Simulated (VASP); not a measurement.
These are r2SCAN meta-GGA, VASP's PBE PAW potentials (set 64) (plane waves; VASP 6.6.1) values and carry that method's errors.

Gaps are without spin-orbit coupling. NiO was run ferromagnetic in its two-atom cell, not in its antiferromagnetic ground state.

### Question
Order these relaxed crystals by band gap, smallest first: CsCl, Pm-3m (221); NaH, Fm-3m (225); CdS, P6_3mc (186); NiO, Fm-3m (225).

### Answer
NiO, Fm-3m (225) (0.74 eV), CdS, P6_3mc (186) (1.63 eV), NaH, Fm-3m (225) (4.44 eV), CsCl, Pm-3m (221) (5.91 eV)
